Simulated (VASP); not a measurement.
Level of theory: PBEsol GGA, VASP's PBE PAW potentials (set 64) (plane waves; VASP).

Input for VASP

### POSCAR
```
MnV
1
    2.9000000000     0.0000000000     0.0000000000
    0.0000000000     2.9000000000     0.0000000000
    0.0000000000     0.0000000000     2.9000000000
Mn V
1 1
Direct
  0.0000000000   0.0000000000   0.0000000000
  0.5000000000   0.5000000000   0.5000000000
```

File KPOINTS:
```
Automatic mesh
0
Gamma
11 11 11
0 0 0
```

### INCAR
```
LCHARG  =  .FALSE.
EDIFFG  =  -0.01   # ionic stop
LREAL  =  .FALSE.   # projection in real space or not
LWAVE  =  .FALSE.
EDIFF  =  1E-6   # SCF stop (eV)
NELM  =  100
SIGMA  =  0.1
NSW  =  60
ISPIN  =  2   # spin-polarised
SYSTEM  =  MnV
LASPH  =  .TRUE.   # aspherical one-centre terms
IBRION  =  2   # conjugate gradients
GGA  =  PS   # PBEsol
ALGO  =  Normal   # blocked Davidson
LORBIT  =  10
PREC  =  Accurate
ISMEAR  =  1   # Methfessel-Paxton
MAGMOM  =  4.0 2.0
ISIF  =  3   # ions, shape and volume
LMAXMIX  =  4   # l cut-off of mixed one-centre charges
ENCUT  =  400   # plane-wave cut-off (eV)
```

POTCAR, in this order: Mn_pv V_sv (PBE.64 set). Program: vasp_std.

Output

OSZICAR:
```
       N       E                     dE             d eps       ncg     rms          rms(c)
DAV:   1     0.245613398039E+03    0.24561E+03   -0.13725E+04  4712   0.140E+03
DAV:   2    -0.123073221721E+02   -0.25792E+03   -0.25181E+03  4568   0.433E+02
DAV:   3    -0.203960684067E+02   -0.80887E+01   -0.79873E+01  4680   0.913E+01
DAV:   4    -0.204736619545E+02   -0.77594E-01   -0.77575E-01  4948   0.909E+00
DAV:   5    -0.204751132729E+02   -0.14513E-02   -0.14513E-02  4872   0.120E+00    0.314E+01
DAV:   6    -0.206312772704E+02   -0.15616E+00   -0.19595E+01  4636   0.457E+01    0.134E+01
DAV:   7    -0.253223905561E+02   -0.46911E+01   -0.56159E+01  4864   0.430E+01    0.310E+01
DAV:   8    -0.199319191164E+02    0.53905E+01   -0.30322E+01  4680   0.318E+01    0.396E+00
DAV:   9    -0.199115850883E+02    0.20334E-01   -0.23182E-01  4656   0.404E+00    0.189E+00
DAV:  10    -0.198995476376E+02    0.12037E-01   -0.17105E-01  4812   0.361E+00    0.124E+00
DAV:  11    -0.198975546051E+02    0.19930E-02   -0.11348E-02  4580   0.110E+00    0.537E-01
DAV:  12    -0.198970914643E+02    0.46314E-03   -0.83314E-03  4744   0.780E-01    0.180E-01
DAV:  13    -0.198973202173E+02   -0.22875E-03   -0.75640E-04  4712   0.145E-01    0.126E-01
DAV:  14    -0.198976265344E+02   -0.30632E-03   -0.24090E-03  5228   0.211E-01    0.883E-02
DAV:  15    -0.198978542918E+02   -0.22776E-03   -0.45354E-03  5120   0.282E-01    0.357E-02
DAV:  16    -0.198978935619E+02   -0.39270E-04   -0.74503E-04  4876   0.111E-01    0.181E-02
DAV:  17    -0.198978994820E+02   -0.59201E-05   -0.40481E-05  4736   0.305E-02    0.115E-02
DAV:  18    -0.198979005816E+02   -0.10996E-05   -0.10343E-05  3008   0.131E-02    0.426E-03
DAV:  19    -0.198979008017E+02   -0.22003E-06   -0.64597E-07  2296   0.478E-03
   1 F= -.19897901E+02 E0= -.19898140E+02  d E =-.198979E+02  mag=     0.0000
       N       E                     dE             d eps       ncg     rms          rms(c)
DAV:   1    -0.364098631237E+02   -0.16512E+02   -0.27189E+02  4512   0.208E+02    0.554E+01
DAV:   2    -0.347509851876E+02    0.16589E+01   -0.18395E+02  4512   0.127E+02    0.370E+01
DAV:   3    -0.243089885651E+02    0.10442E+02   -0.15923E+02  4608   0.902E+01    0.279E+01
DAV:   4    -0.203559693741E+02    0.39530E+01   -0.34987E+01  4600   0.408E+01    0.104E+01
DAV:   5    -0.199936160297E+02    0.36235E+00   -0.57472E-01  4640   0.771E+00    0.791E+00
DAV:   6    -0.198142083071E+02    0.17941E+00   -0.25759E+00  4664   0.167E+01    0.574E+00
DAV:   7    -0.197136444540E+02    0.10056E+00   -0.26083E-01  4536   0.612E+00    0.180E+00
DAV:   8    -0.197007681088E+02    0.12876E-01   -0.20839E-02  4800   0.133E+00    0.946E-01
DAV:   9    -0.196953501521E+02    0.54180E-02   -0.15698E-02  4560   0.126E+00    0.197E-01
DAV:  10    -0.196951888644E+02    0.16129E-03   -0.80134E-04  4780   0.250E-01    0.939E-02
DAV:  11    -0.196951950554E+02   -0.61910E-05   -0.17508E-05  4616   0.438E-02    0.617E-02
DAV:  12    -0.196951742981E+02    0.20757E-04   -0.81416E-05  4612   0.915E-02    0.965E-03
DAV:  13    -0.196951743412E+02   -0.43106E-07   -0.19886E-06  4180   0.137E-02
   2 F= -.19695174E+02 E0= -.19695252E+02  d E =0.202726E+00  mag=     0.0000
       N       E                     dE             d eps       ncg     rms          rms(c)
DAV:   1    -0.278341285929E+02   -0.81390E+01   -0.13113E+02  4480   0.163E+02    0.300E+01
DAV:   2    -0.579350308950E+02   -0.30101E+02   -0.37616E+02  4576   0.130E+02    0.562E+01
DAV:   3    -0.206296252804E+02    0.37305E+02   -0.10229E+02  4544   0.821E+01    0.869E+00
DAV:   4    -0.200432628632E+02    0.58636E+00   -0.38077E+00  4568   0.173E+01    0.385E+00
DAV:   5    -0.200058198752E+02    0.37443E-01   -0.14644E-01  4696   0.333E+00    0.180E+00
DAV:   6    -0.199929923341E+02    0.12828E-01   -0.10545E-01  4536   0.358E+00    0.727E-01
DAV:   7    -0.199905658892E+02    0.24264E-02   -0.14103E-02  4848   0.130E+00    0.122E-01
DAV:   8    -0.199905044166E+02    0.61473E-04   -0.41817E-04  4672   0.181E-01    0.121E-01
DAV:   9    -0.199904315880E+02    0.72829E-04   -0.90804E-04  4576   0.242E-01    0.421E-02
DAV:  10    -0.199904178177E+02    0.13770E-04   -0.50400E-05  4544   0.714E-02    0.935E-03
DAV:  11    -0.199904170679E+02    0.74980E-06   -0.22616E-06  3112   0.134E-02
   3 F= -.19990417E+02 E0= -.19990564E+02  d E =-.925163E-01  mag=     0.0000
       N       E                     dE             d eps       ncg     rms          rms(c)
DAV:   1    -0.199931901367E+02   -0.27723E-02   -0.43087E-02  4480   0.280E+00    0.562E-01
DAV:   2    -0.200003351717E+02   -0.71450E-02   -0.89647E-02  4640   0.209E+00    0.130E+00
DAV:   3    -0.199907790121E+02    0.95562E-02   -0.73425E-02  4720   0.176E+00    0.232E-01
DAV:   4    -0.199905603650E+02    0.21865E-03   -0.13449E-03  4544   0.252E-01    0.538E-02
DAV:   5    -0.199905458140E+02    0.14551E-04   -0.53474E-05  4704   0.554E-02    0.110E-02
DAV:   6    -0.199905456211E+02    0.19287E-06   -0.20649E-06  4016   0.142E-02
   4 F= -.19990546E+02 E0= -.19990678E+02  d E =-.926448E-01  mag=    -0.0000
       N       E                     dE             d eps       ncg     rms          rms(c)
DAV:   1    -0.199915893642E+02   -0.10436E-02   -0.17340E-02  4480   0.178E+00    0.357E-01
DAV:   2    -0.199944880601E+02   -0.28987E-02   -0.36296E-02  4640   0.133E+00    0.825E-01
DAV:   3    -0.199906161433E+02    0.38719E-02   -0.29748E-02  4720   0.112E+00    0.146E-01
DAV:   4    -0.199905306213E+02    0.85522E-04   -0.52942E-04  4544   0.159E-01    0.344E-02
DAV:   5    -0.199905247337E+02    0.58876E-05   -0.22314E-05  4704   0.368E-02    0.671E-03
DAV:   6    -0.199905245601E+02    0.17361E-06   -0.77585E-07  2464   0.896E-03
   5 F= -.19990525E+02 E0= -.19990647E+02  d E =-.926238E-01  mag=     0.0000
       N       E                     dE             d eps       ncg     rms          rms(c)
DAV:   1    -0.199935381370E+02   -0.30134E-02   -0.48483E-02  4480   0.298E+00    0.601E-01
DAV:   2    -0.200025540912E+02   -0.90160E-02   -0.10938E-01  4648   0.228E+00    0.145E+00
DAV:   3    -0.199907377950E+02    0.11816E-01   -0.90200E-02  4736   0.193E+00    0.234E-01
DAV:   4    -0.199905310389E+02    0.20676E-03   -0.13340E-03  4544   0.256E-01    0.587E-02
DAV:   5    -0.199905145856E+02    0.16453E-04   -0.78732E-05  4688   0.752E-02    0.124E-02
DAV:   6    -0.199905142706E+02    0.31500E-06   -0.39115E-06  4656   0.209E-02
   6 F= -.19990514E+02 E0= -.19990653E+02  d E =0.102895E-04  mag=    -0.0000
       N       E                     dE             d eps       ncg     rms          rms(c)
DAV:   1    -0.199915666187E+02   -0.10520E-02   -0.16539E-02  4480   0.174E+00    0.349E-01
DAV:   2    -0.199944215416E+02   -0.28549E-02   -0.35384E-02  4640   0.131E+00    0.816E-01
DAV:   3    -0.199906331423E+02    0.37884E-02   -0.28914E-02  4720   0.110E+00    0.141E-01
DAV:   4    -0.199905533829E+02    0.79759E-04   -0.49705E-04  4544   0.154E-01    0.336E-02
DAV:   5    -0.199905476308E+02    0.57521E-05   -0.21265E-05  4696   0.358E-02    0.653E-03
DAV:   6    -0.199905474694E+02    0.16135E-06   -0.72957E-07  2464   0.872E-03
   7 F= -.19990547E+02 E0= -.19990677E+02  d E =-.229093E-04  mag=     0.0000
```

OUTCAR:
```
------------------------ aborting loop because EDIFF is reached ----------------------------------------
  FORCE on cell =-STRESS in cart. coord.  units (eV):
  Direction    XX          YY          ZZ          XY          YZ          ZX
  --------------------------------------------------------------------------------------
  Total       -0.0011467     -0.0011467     -0.0011467      0.0000000     -0.0000000      0.0000000
  in kB       -0.0808740     -0.0808740     -0.0808740      0.0000000     -0.0000000      0.0000000
  external PRESSURE =      -0.0808740 kB  Pullay stress =       0.0000000 kB
  volume of cell :       22.72
      direct lattice vectors                 reciprocal lattice vectors
     2.832174929  0.000000000  0.000000000     0.353085535 -0.000000000  0.000000000
     0.000000000  2.832174929  0.000000000    -0.000000000  0.353085535 -0.000000000
    -0.000000000  0.000000000  2.832174929    -0.000000000 -0.000000000  0.353085535
 POSITION                                       TOTAL-FORCE (eV/Angst)
 -----------------------------------------------------------------------------------
      0.00000      0.00000      0.00000        -0.000000     -0.000000      0.000000
      1.41609      1.41609      1.41609         0.000000      0.000000      0.000000
 -----------------------------------------------------------------------------------
    total drift:                               -0.000000      0.000000      0.000000
  FREE ENERGIE OF THE ION-ELECTRON SYSTEM (eV)
  ---------------------------------------------------
  free  energy   TOTEN  =       -19.9905474694 eV

  energy  without entropy=      -19.9909347991  energy(sigma->0) =      -19.99067658

 total charge

# of ion       s       p       d       tot
------------------------------------------
    1        0.433   6.396   5.229  12.058
    2        2.370   6.312   3.093  11.775
--------------------------------------------------
tot          2.803  12.708   8.322  23.833

 magnetization (x)

# of ion       s       p       d       tot
------------------------------------------
    1       -0.000  -0.000   0.000   0.000
    2       -0.000  -0.000  -0.000  -0.000
--------------------------------------------------
tot         -0.000  -0.000   0.000   0.000

 reached required accuracy - stopping structural energy minimisation
```
(Selected blocks of OUTCAR.)

File CONTCAR:
```
MnV
   1.00000000000000
     2.8321749288895508    0.0000000000000000    0.0000000000000000
     0.0000000000000000    2.8321749288895508    0.0000000000000000
    -0.0000000000000000    0.0000000000000000    2.8321749288895508
  Mn              V
     1     1
Direct
     0.0000000000000000    0.0000000000000000    0.0000000000000000
     0.5000000000000000    0.5000000000000000    0.5000000000000000
```

### OUTCAR
```
 val. band max:       11.0345579053   @ k =   0.4545   0.3636   0.0000

 cond. band min:      11.1308867268   @ k =   0.3636   0.0909   0.0909


 Fermi energy:        11.0590855216

 spin component 1

 k-point     1 :       0.0000    0.0000    0.0000
  band No.  band energies     occupation
      1     -52.9622      1.00000
      2     -36.6967      1.00000
      3     -36.6967      1.00000
      4     -36.6967      1.00000
      5     -26.7683      1.00000
      6     -26.7683      1.00000
      7     -26.7683      1.00000
      8       3.1810      1.00000
      9       6.6602      1.00000
     10       6.6602      1.00000
     11      10.1488      1.00000
     12      10.1488      1.00000
     13      10.1488      1.00000
     14      12.3323     -0.00000
     15      12.3323     -0.00000
     16      13.9283      0.00000
     17      13.9283      0.00000
     18      13.9283      0.00000
     19      21.8260      0.00000
     20      21.8260      0.00000

 k-point     2 :       0.0909    0.0000    0.0000
  band No.  band energies     occupation
      1     -52.9596      1.00000
      2     -36.7043      1.00000
      3     -36.6951      1.00000
      4     -36.6951      1.00000
      5     -26.7936      1.00000
      6     -26.7673      1.00000
      7     -26.7673      1.00000
      8       3.3673      1.00000
      9       6.7559      1.00000
     10       6.7697      1.00000
     11      10.1391      1.00000
     12      10.1391      1.00000
     13      10.2070      1.00000
     14      12.2002     -0.00000
     15      12.3827     -0.00000
     16      13.6743      0.00000
     17      13.6743      0.00000
     18      13.8552      0.00000
     19      20.9916      0.00000
     20      22.2627      0.00000

 k-point     3 :       0.1818    0.0000    0.0000
  band No.  band energies     occupation
      1     -52.9533      1.00000
      2     -36.7250      1.00000
      3     -36.6914      1.00000
...
```

Energy and stress use the plane-wave basis of the starting cell. The moments were started parallel, and other spin orders were not tried in this run. The result is a metal: the band edges printed are only the highest filled and lowest empty levels on the k-mesh, and the space between them is no band gap.

The structure comes from a measured MnV entry (Pm-3m) of the Crystallography Open Database, whose conditions weren't checked. This run relaxes it. Symmetry was kept, so distortions that lower it aren't found.
